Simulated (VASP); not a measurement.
# HfTe3 with r2SCAN + rVV10: from relaxation to properties, part 2 of 6

What structure and properties does r2SCAN + rVV10 give HfTe3, and how near are they to the measured ones? The start is a computed cell from the Materials Project.

VASP 6.6.1; r2SCAN with rVV10; plane waves and PAW (Hf_pv, Te).

So far: The starting structure; Relaxing cell and atoms (r2SCAN + rVV10).

## Step 2: Relaxing cell and atoms (r2SCAN + rVV10) (continued)

OUTCAR, selected parts (step 2):

```text
ion  position               nearest neighbor table
   1  0.287  0.750  0.159-   6 2.93   6 2.93   4 2.95   4 2.95   8 2.97   8 2.97   5 3.17   5 3.19

  LATTYP: Found a simple monoclinic cell.
 ALAT       =     5.9467529013
 B/A-ratio  =     0.6700308061
 C/A-ratio  =     1.7519975751
 COS(beta)  =    -0.1362076474

 Subroutine GETGRP returns: Found  4 space group operations
 (whereof  2 operations were pure point group operations)

The static configuration has the point symmetry S_2 .
 The point group associated with its full space group is C_2h.

 Found     18 irreducible k-points:

   k-points           NKPTS =     18   k-points in BZ     NKDIM =     18   number of bands    NBANDS=     36

   dimension x,y,z NGX =    40 NGY =   28 NGZ =   70
   dimension x,y,z NGXF=    80 NGYF=   56 NGZF=  140

   ENCUT  =  400.0 eV  29.40 Ry    5.42 a.u.   9.70  6.50 16.99*2*pi/ulx,y,z

   NELECT =      56.0000    total number of electrons

 k-points in reciprocal lattice and weights: Automatic mesh
   0.00000000  0.00000000  0.00000000       0.025
   0.25000000  0.00000000 -0.00000000       0.050
   0.50000000  0.00000000 -0.00000000       0.025
   0.00000000  0.20000000  0.00000000       0.050
   0.25000000  0.20000000 -0.00000000       0.100
   0.50000000  0.20000000 -0.00000000       0.050
   0.00000000  0.40000000  0.00000000       0.050
   0.25000000  0.40000000 -0.00000000       0.100
   0.50000000  0.40000000 -0.00000000       0.050
[...]
0.25000000  0.40000000  0.50000000       0.100
   0.50000000  0.40000000  0.50000000       0.050

 average (electrostatic) potential at core
       1 -42.7357       2 -42.7357       3 -93.0623       4 -93.0623       5 -92.9757
       6 -92.9757       7 -93.0642       8 -93.0642

 E-fermi :   5.8729

 k-point     1 :       0.0000    0.0000    0.0000
  band No.  band energies     occupation
    ...
     22       4.5713      2.00000
     23       5.0943      2.00000
     24       5.4315      2.00000
     25       5.6571      2.00000
     26       5.7413      1.99980
     27       6.1483      0.00000
     28       6.6197      0.00000
     29       6.8459      0.00000
     30       7.1528      0.00000
     31       8.4163      0.00000
    ...

 k-point     2 :       0.2500    0.0000   -0.0000
  band No.  band energies     occupation
    ...
     23       4.7074      2.00000
     24       5.3145      2.00000
     25       5.5904      2.00000
     26       5.7011      2.00000
     27       5.8435      1.59433
     28       6.4240      0.00000
     29       6.8591      0.00000
     30       7.2797      0.00000
     31       7.5696      0.00000
     32       7.7045      0.00000
    ...

 k-point     3 :       0.5000    0.0000   -0.0000
  band No.  band energies     occupation
    ...
     22       4.5713      2.00000
     23       4.6730      2.00000
     24       4.7271      2.00000
     25       4.7669      2.00000
     26       4.8393      2.00000
     27       6.0392      0.00000
     28       6.0816      0.00000
     29       6.0842      0.00000
     30       6.1455      0.00000
     31       7.1940      0.00000
    ...

  Total        0.0491170     -0.0085241      0.0127361      0.0000000      0.0000000      0.0238867
  in kB        0.3402251     -0.0590450      0.0882205      0.0000000      0.0000000      0.1654592
  external PRESSURE =       0.1231335 kB  Pullay stress =       0.0000000 kB

  energy-cutoff  :      400.00
  volume of cell :      231.30
      direct lattice vectors                 reciprocal lattice vectors
     5.958731447  0.000000000  0.010396289     0.167780114  0.000000000  0.023408327
     0.000000000  3.856190868  0.000000000     0.000000000  0.259323263  0.000000000
    -1.404066271  0.000000000 10.063700804    -0.000173325  0.000000000  0.099342842

 POSITION                                       TOTAL-FORCE (eV/Angst)
 -----------------------------------------------------------------------------------
      1.49350      2.89214      1.69704        -0.009062      0.000000     -0.002389
      3.06116      0.96405      8.37706         0.009062     -0.000000      0.002389
      1.60844      2.89214      6.74581         0.004165     -0.000000     -0.006187
      2.94623      0.96405      3.32828        -0.004165     -0.000000      0.006187
      4.47396      2.89214      0.55043         0.000967     -0.000000      0.005673
      0.08071      0.96405      9.52367        -0.000967     -0.000000     -0.005673
      4.49632      2.89214      6.70855         0.000149     -0.000000      0.000072
      0.05834      0.96405      3.36555        -0.000149     -0.000000     -0.000072
 -----------------------------------------------------------------------------------
    total drift:                                0.000000     -0.000000      0.000000

  FREE ENERGIE OF THE ION-ELECTRON SYSTEM (eV)
  ---------------------------------------------------
  free  energy   TOTEN  =      -247.2361877021 eV

  energy  without entropy=     -247.2303295521  energy(sigma->0) =     -247.23325863

 reached required accuracy - stopping structural energy minimisation

 total charge
# of ion       s       p       d       tot
------------------------------------------
    1        0.278   6.353   1.492   8.123
    2        0.278   6.353   1.492   8.123
    3        1.406   1.983   0.047   3.436
    4        1.406   1.983   0.047   3.436
    5        1.371   2.038   0.038   3.448
    6        1.371   2.038   0.038   3.448
    7        1.406   1.980   0.046   3.432
    8        1.406   1.980   0.046   3.432
--------------------------------------------------
tot          8.922  24.708   3.246  36.877

[... 3 further parts left out ...]
```

The k-mesh is coarse for a metal. Harder data sets than Hf_pv exist (the GW ones), and pressures, volumes and forces can shift noticeably with them. The PAW data sets were made with PBE, which is usual practice but a small mismatch for other functionals. The run keeps the 4 symmetry operations of its start, so it cannot find a distortion of lower symmetry.

Step by step:

| step | energy less that of the first step (eV) | largest force (eV/Å) | pressure (GPa) | volume (Å³) |
| --- | --- | --- | --- | --- |
| 1 | 0.0000 | 0.2990 | -0.66 | 244.57 |
| 2 | -0.0501 | 0.3163 | 0.16 | 240.08 |
| 3 | -0.0524 | 0.3483 | 0.43 | 238.81 |
| 4 | -0.0779 | 0.1601 | -0.23 | 238.95 |
| 5 | -0.0789 | 0.1476 | -0.53 | 239.01 |
| 6 | -0.0930 | 0.1855 | 0.20 | 235.16 |
| 7 | -0.0935 | 0.1791 | 0.08 | 235.75 |
| 8 | -0.1009 | 0.1096 | -0.13 | 235.51 |
| 9 | -0.1014 | 0.1094 | -0.19 | 235.43 |
| 10 | -0.1054 | 0.1082 | 0.17 | 233.86 |
| 11 | -0.1057 | 0.1211 | 0.29 | 233.34 |
| 12 | -0.1087 | 0.1173 | 0.17 | 233.39 |
| 13 | -0.1122 | 0.1128 | -0.17 | 233.56 |
| 14 | -0.1151 | 0.0821 | -0.08 | 232.83 |
| 15 | -0.1158 | 0.0850 | -0.01 | 232.32 |
| 16 | -0.1171 | 0.0489 | -0.05 | 232.07 |
| 17 | -0.1179 | 0.0104 | -0.09 | 231.72 |
| 18 | -0.1179 | 0.0128 | -0.10 | 231.69 |
| 19 | -0.1179 | 0.0160 | 0.13 | 230.89 |
| 20 | -0.1180 | 0.0094 | 0.01 | 231.30 |

| cell as run | before | after | change |
| --- | --- | --- | --- |
| a (Å) | 5.947 | 5.959 | +0.2 % |
| b (Å) | 3.985 | 3.856 | -3.2 % |
| c (Å) | 10.419 | 10.161 | -2.5 % |
| β (°) | 97.83 | 97.84 | +0.0 % |
| volume (Å³/atom) | 30.57 | 28.91 | -5.4 % |

The atoms that moved most (Å, as changes of fractional coordinates times the final cell):

| atom | dx | dy | dz | length |
| --- | --- | --- | --- | --- |
| Te4 | 0.051 | 0.000 | 0.102 | 0.114 |
| Te3 | -0.051 | 0.000 | -0.102 | 0.114 |
| Te7 | 0.065 | 0.000 | -0.077 | 0.101 |
| Te8 | -0.065 | 0.000 | 0.077 | 0.101 |
| Hf1 | 0.005 | 0.000 | 0.094 | 0.094 |
| Hf2 | -0.005 | 0.000 | -0.094 | 0.094 |
| Te6 | 0.001 | 0.000 | -0.044 | 0.044 |
| Te5 | -0.001 | 0.000 | 0.044 | 0.044 |

The relaxed structure:

```xyz
8
Lattice="5.9587 0.0000 0.0104 0.0000 3.8562 0.0000 -1.4041 0.0000 10.0637" Properties=species:S:1:pos:R:3 pbc="T T T"
Hf    1.4935    2.8921    1.6970
Hf    3.0612    0.9640    8.3771
Te    1.6084    2.8921    6.7458
Te    2.9462    0.9640    3.3283
Te    4.4740    2.8921    0.5504
Te    0.0807    0.9640    9.5237
Te    4.4963    2.8921    6.7085
Te    0.0583    0.9640    3.3656
```

Numbers from this step:

| Property | Result |
| --- | --- |
| electrons | 56 |
| bands | 36 |
| irreducible k-points | 18 |
| symmetry operations | 4 |
| free energy (TOTEN) | -247.2362 eV |
| energy at zero smearing | -247.2333 eV |
| Fermi energy | 5.873 eV |
| pressure | 0.01231 GPa |
| metallic | yes |
| SCF cycles over all ionic steps | 157 |

It ends with a largest force of 0.009 eV/Å and a pressure of 0.01 GPa.

## Step 3: Second relaxation

A relaxation keeps the plane waves of the cell it began with, so it is repeated from the new cell, on a basis made for it.

Input file INCAR:

```
SYSTEM = HfTe3
PREC = Accurate
ENCUT = 400
EDIFF = 1E-06
NELM = 100
ISMEAR = 0
SIGMA = 0.05
LREAL = .FALSE.
ALGO = Normal
METAGGA = R2SCAN
LUSE_VDW = .TRUE.
IVDW_NL = 2
BPARAM = 11.95
CPARAM = 0.0093
LASPH = .TRUE.
NBANDS = 36
LORBIT = 11
LWAVE = .FALSE.
LCHARG = .FALSE.
KPAR = 4
IBRION = 2
NSW = 60
ISIF = 3
EDIFFG = -0.01
```

Input file POSCAR:

```
HfTe3
1.0
    5.9587314470      0.0000000000      0.0103962892
    0.0000000000      3.8561908676      0.0000000000
   -1.4040662706      0.0000000000     10.0637008043
Hf Te
2 6
Direct
    0.2903049923      0.7500000000      0.1683300123
    0.7096950077      0.2500000000      0.8316699877
    0.4277716129      0.7500000000      0.6698694873
    0.5722283871      0.2500000000      0.3301305127
    0.7635258343      0.7500000000      0.0539054938
    0.2364741657      0.2500000000      0.9460945062
    0.9114291329      0.7500000000      0.6656667819
    0.0885708671      0.2500000000      0.3343332181
```

Input file KPOINTS:

```
Automatic mesh
0
Gamma
4 5 2
0 0 0
```

PAW data sets: Hf_pv and Te (PBE family, release 64).

Run with:

```bash
$ mpirun -np 4 vasp_std
```

The log of the run:

```text
[banner, memory and clock lines left out]
running    4 mpi-ranks, on    1 nodes
 distrk:  each k-point on    1 cores,    4 groups
 distr:  one band on    1 cores,    1 groups

 POSCAR found type information on POSCAR HfTe
 POSCAR found :  2 types and       8 ions
 [... a notice as in an earlier step ...]

 [... a notice as in an earlier step ...]

 LDA part: xc-table for (None), standard interpolation
 POSCAR, INCAR and KPOINTS ok, starting setup
 FFT: planning ... GRIDC
 FFT: planning ... GRID_SOFT
 FFT: planning ... GRID
 WAVECAR not read
 entering main loop
       N       E                     dE             d eps       ncg     rms          rms(c)
Total rVV10 correction in eV:      1.2620102    78.2973286
Total rVV10 correction in eV:      1.2620102    78.2973286
Total rVV10 correction in eV:      1.2620102    78.2973286
Total rVV10 correction in eV:      1.2620102    78.2973286
DAV:   1     0.467715770375E+02    0.46772E+02   -0.22026E+04  1392   0.112E+03
DAV:   2    -0.237726054103E+03   -0.28450E+03   -0.27693E+03  1592   0.241E+02
DAV:   3    -0.258118782795E+03   -0.20393E+02   -0.20052E+02  1564   0.549E+01
DAV:   4    -0.258655832566E+03   -0.53705E+00   -0.53375E+00  1712   0.101E+01
DAV:   5    -0.258670545209E+03   -0.14713E-01   -0.14703E-01  1816   0.165E+00    0.605E+01
Total rVV10 correction in eV:      1.2570645    78.2973277
Total rVV10 correction in eV:      1.2570645    78.2973277
Total rVV10 correction in eV:      1.2570645    78.2973277
Total rVV10 correction in eV:      1.2570645    78.2973277
DAV:   6    -0.247144745609E+03    0.11526E+02   -0.40817E+00  1676   0.100E+01    0.355E+01
Total rVV10 correction in eV:      1.2668303    78.2973277
Total rVV10 correction in eV:      1.2668303    78.2973277
Total rVV10 correction in eV:      1.2668303    78.2973277
Total rVV10 correction in eV:      1.2668303    78.2973277
DAV:   7    -0.247263286567E+03   -0.11854E+00   -0.18704E+00  1664   0.576E+00    0.728E+00
Total rVV10 correction in eV:      1.2694021    78.2973277
Total rVV10 correction in eV:      1.2694021    78.2973277
Total rVV10 correction in eV:      1.2694021    78.2973277
Total rVV10 correction in eV:      1.2694021    78.2973277
DAV:   8    -0.247241394378E+03    0.21892E-01   -0.24656E-01  1596   0.183E+00    0.222E+00
Total rVV10 correction in eV:      1.2712871    78.2973277
Total rVV10 correction in eV:      1.2712871    78.2973277
Total rVV10 correction in eV:      1.2712871    78.2973277
Total rVV10 correction in eV:      1.2712871    78.2973277
DAV:   9    -0.247233106886E+03    0.82875E-02   -0.45798E-02  1648   0.876E-01    0.756E-01
Total rVV10 correction in eV:      1.2716626    78.2973277
Total rVV10 correction in eV:      1.2716626    78.2973277
Total rVV10 correction in eV:      1.2716626    78.2973277
Total rVV10 correction in eV:      1.2716626    78.2973277
DAV:  10    -0.247232777606E+03    0.32928E-03   -0.79918E-03  1604   0.349E-01    0.335E-01
Total rVV10 correction in eV:      1.2719937    78.2973277
Total rVV10 correction in eV:      1.2719937    78.2973277
Total rVV10 correction in eV:      1.2719937    78.2973277
Total rVV10 correction in eV:      1.2719937    78.2973277
DAV:  11    -0.247232845172E+03   -0.67566E-04   -0.68369E-04  1640   0.100E-01    0.162E-01
Total rVV10 correction in eV:      1.2721537    78.2973277
Total rVV10 correction in eV:      1.2721537    78.2973277
Total rVV10 correction in eV:      1.2721537    78.2973277
Total rVV10 correction in eV:      1.2721537    78.2973277
DAV:  12    -0.247232859074E+03   -0.13902E-04   -0.39291E-05  1688   0.298E-02    0.936E-02
Total rVV10 correction in eV:      1.2722774    78.2973277
Total rVV10 correction in eV:      1.2722774    78.2973277
Total rVV10 correction in eV:      1.2722774    78.2973277
Total rVV10 correction in eV:      1.2722774    78.2973277
DAV:  13    -0.247232858646E+03    0.42773E-06   -0.32115E-05  1688   0.219E-02    0.449E-02
Total rVV10 correction in eV:      1.2722510    78.2973277
Total rVV10 correction in eV:      1.2722510    78.2973277
Total rVV10 correction in eV:      1.2722510    78.2973277
Total rVV10 correction in eV:      1.2722510    78.2973277
DAV:  14    -0.247232858555E+03    0.90890E-07   -0.42500E-06  1492   0.775E-03
Total rVV10 correction in eV:      1.2722711    78.2973277
Total rVV10 correction in eV:      1.2722711    78.2973277
Total rVV10 correction in eV:      1.2722711    78.2973277
Total rVV10 correction in eV:      1.2722711    78.2973277
Total rVV10 correction in eV:      1.2722719    78.2973277
Total rVV10 correction in eV:      1.2722719    78.2973277
Total rVV10 correction in eV:      1.2722719    78.2973277
Total rVV10 correction in eV:      1.2722719    78.2973277
   1 F= -.24723286E+03 E0= -.24722993E+03  d E =-.247233E+03
 curvature:   0.00 expect dE= 0.000E+00 dE for cont linesearch  0.000E+00
 trial: gam= 0.00000 g(F)=  0.165E-04 g(S)=  0.231E-04 ort = 0.000E+00 (trialstep = 0.100E+01)
 search vector abs. value=  0.396E-04
 reached required accuracy - stopping structural energy minimisation
```

The job ended after 1.9 min (4 MPI ranks of Intel Xeon 6975P-C (Granite Rapids), shared host; peak memory 2.4 GiB).

From OUTCAR (step 3):

```text
  LATTYP: Found a simple monoclinic cell.
 ALAT       =     5.9587405163
 B/A-ratio  =     0.6471486478
 C/A-ratio  =     1.7052554819
 COS(beta)  =    -0.1364513335

 Found     18 irreducible k-points:

   ENCUT  =  400.0 eV  29.40 Ry    5.42 a.u.   9.72  6.29 16.57*2*pi/ulx,y,z

   NELECT =      56.0000    total number of electrons

 E-fermi :   5.8730

 k-point     1 :       0.0000    0.0000    0.0000
  band No.  band energies     occupation
    ...
     22       4.5714      2.00000
     23       5.0944      2.00000
     24       5.4316      2.00000
     25       5.6573      2.00000
     26       5.7414      1.99980
     27       6.1482      0.00000
     28       6.6197      0.00000
     29       6.8458      0.00000
     30       7.1527      0.00000
     31       8.4161      0.00000
    ...

 k-point     2 :       0.2500    0.0000    0.0000
  band No.  band energies     occupation
    ...
     23       4.7073      2.00000
     24       5.3146      2.00000
     25       5.5904      2.00000
     26       5.7012      2.00000
     27       5.8436      1.59433
     28       6.4240      0.00000
     29       6.8590      0.00000
     30       7.2796      0.00000
     31       7.5697      0.00000
     32       7.7045      0.00000
    ...

  Total        0.0452627     -0.0246296     -0.0000484      0.0000000      0.0000000      0.0242605
  in kB        0.3135270     -0.1706054     -0.0003350      0.0000000      0.0000000      0.1680486
  external PRESSURE =       0.0475289 kB  Pullay stress =       0.0000000 kB

 POSITION                                       TOTAL-FORCE (eV/Angst)
 -----------------------------------------------------------------------------------
      1.49350      2.89214      1.69704        -0.009054     -0.000000     -0.002493
      3.06116      0.96405      8.37706         0.009054     -0.000000      0.002493
      1.60844      2.89214      6.74581         0.004370     -0.000000     -0.005937
      2.94623      0.96405      3.32828        -0.004370      0.000000      0.005937
      4.47396      2.89214      0.55043         0.000945      0.000000      0.005262
      0.08071      0.96405      9.52367        -0.000945     -0.000000     -0.005262
      4.49632      2.89214      6.70855        -0.000100     -0.000000      0.000481
      0.05834      0.96405      3.36555         0.000100      0.000000     -0.000481
 -----------------------------------------------------------------------------------
    total drift:                                0.000000      0.000000      0.000000

  FREE ENERGIE OF THE ION-ELECTRON SYSTEM (eV)
  ---------------------------------------------------
  free  energy   TOTEN  =      -247.2328585554 eV

  energy  without entropy=     -247.2269992208  energy(sigma->0) =     -247.22992889

 total charge
# of ion       s       p       d       tot
------------------------------------------
    1        0.278   6.353   1.492   8.123
    2        0.278   6.353   1.492   8.123
    3        1.406   1.983   0.047   3.436
    4        1.406   1.983   0.047   3.436
    5        1.371   2.038   0.038   3.448
    6        1.371   2.038   0.038   3.448
    7        1.406   1.980   0.046   3.432
    8        1.406   1.980   0.046   3.432
--------------------------------------------------
tot          8.923  24.709   3.247  36.878

[... 6 parts as in an earlier step ...]

[... 7 further parts left out ...]
```

Little changed from the start: no atom moved by 0.005 Å and no cell edge by 0.1 %.

This step gave:

```
free energy (TOTEN)             : -247.2329 eV
energy at zero smearing         : -247.2299 eV
pressure                        : 0.004753 GPa
SCF cycles over all ionic steps : 14
```

It ends with a largest force of 0.009 eV/Å and a pressure of 0.00 GPa. The volume moved by under 0.01 %: the run met its threshold at the first step.

(Part 2 of 6 ends here.)

[Lines on the potential files, build, host, timing and source positions are cut from VASP's logs without a mark.]

[Logs are printed without paths, hosts, clocks, repeated set-up lines and the standing remarks that a program may print on its own settings, such as how far it seeks lower states.]

[Hosts, paths, dates, database ids (printed as entryN), source tags and the programs' standing remarks are cut or masked in the printed files.]

[A measured line is paired with the nearest computed mode of its activity, which favours agreement.]

[In band tables of VASP the shares of atoms and orbitals are scaled to a sum of 1 inside the atoms' spheres.]
